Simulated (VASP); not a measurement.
All values below come from PBE GGA, VASP's PBE PAW potentials (set 64) (plane waves; VASP).

The input files of a VASP run:

File POSCAR:
```
Si
1
    3.8542107340     0.0000000000     0.0000000000
   -1.9271053670     3.3378439491     0.0000000000
    0.0000000000     0.0000000000     6.3618670051
Si
4
Direct
  0.3333330000   0.6666670000   0.0629103007
  0.6666670000   0.3333330000   0.9370896993
  0.6666670000   0.3333330000   0.5629103007
  0.3333330000   0.6666670000   0.4370896993
```

**INCAR**
```
ALGO = Normal
EDIFF = 1E-6
ENCUT = 400
GGA = PE
ISMEAR = 0
LASPH = .TRUE.
LCHARG = .FALSE.
LREAL = .FALSE.
LWAVE = .TRUE.
NELM = 100
PREC = Accurate
SIGMA = 0.05
SYSTEM = Si
```

KPOINTS:
```
kpoints
0
G
  6 6 4
```

POTCAR, in this order: Si (PBE.64 set). Program: vasp_std.

The run wrote:

### OSZICAR
```
       N       E                     dE             d eps       ncg     rms          rms(c)
DAV:   1     0.256171408438E+02    0.25617E+02   -0.53254E+03   504   0.889E+02
DAV:   2    -0.199971923202E+02   -0.45614E+02   -0.42580E+02   656   0.132E+02
DAV:   3    -0.219389575163E+02   -0.19418E+01   -0.19147E+01   668   0.277E+01
DAV:   4    -0.219739394355E+02   -0.34982E-01   -0.34866E-01   640   0.439E+00
DAV:   5    -0.219746961751E+02   -0.75674E-03   -0.75638E-03   652   0.587E-01    0.671E+00
DAV:   6    -0.217373948109E+02    0.23730E+00   -0.11789E-01   564   0.193E+00    0.410E+00
DAV:   7    -0.216266599326E+02    0.11073E+00   -0.24899E-01   564   0.291E+00    0.237E-01
DAV:   8    -0.216289461399E+02   -0.22862E-02   -0.13110E-02   588   0.758E-01    0.972E-02
DAV:   9    -0.216294416300E+02   -0.49549E-03   -0.71488E-04   604   0.191E-01    0.802E-02
DAV:  10    -0.216295748208E+02   -0.13319E-03   -0.20503E-04   572   0.917E-02    0.159E-02
DAV:  11    -0.216295745163E+02    0.30442E-06   -0.23938E-06   620   0.115E-02
   1 F= -.21629575E+02 E0= -.21629575E+02  d E =-.264062E-11
```

**OUTCAR**
```
------------------------ aborting loop because EDIFF is reached ----------------------------------------
  FORCE on cell =-STRESS in cart. coord.  units (eV):
  Direction    XX          YY          ZZ          XY          YZ          ZX
  --------------------------------------------------------------------------------------
  Total       -0.0546955     -0.0546955     -0.0542909      0.0000000      0.0000000     -0.0000000
  in kB       -1.0707213     -1.0707210     -1.0628007      0.0000000      0.0000000     -0.0000000
  external PRESSURE =      -1.0680810 kB  Pullay stress =       0.0000000 kB
  volume of cell :       81.84
      direct lattice vectors                 reciprocal lattice vectors
     3.854210734  0.000000000  0.000000000     0.259456493  0.149797297  0.000000000
    -1.927105367  3.337843949  0.000000000     0.000000000  0.299594593  0.000000000
     0.000000000  0.000000000  6.361867005     0.000000000  0.000000000  0.157186562
 POSITION                                       TOTAL-FORCE (eV/Angst)
 -----------------------------------------------------------------------------------
     -0.00000      2.22523      0.40023         0.000000      0.000000     -0.018039
      1.92711      1.11261      5.96164        -0.000000      0.000000      0.018039
      1.92711      1.11261      3.58116        -0.000000     -0.000000     -0.018039
     -0.00000      2.22523      2.78071         0.000000      0.000000      0.018039
 -----------------------------------------------------------------------------------
    total drift:                               -0.000131      0.000075     -0.000023
  FREE ENERGIE OF THE ION-ELECTRON SYSTEM (eV)
  ---------------------------------------------------
  free  energy   TOTEN  =       -21.6295745163 eV

  energy  without entropy=      -21.6295745163  energy(sigma->0) =      -21.62957452
```
(Selected blocks of OUTCAR.)

The structure comes from a computed database's Si entry (P6_3/mmc); how it stands against other phases isn't given here. It was relaxed first.
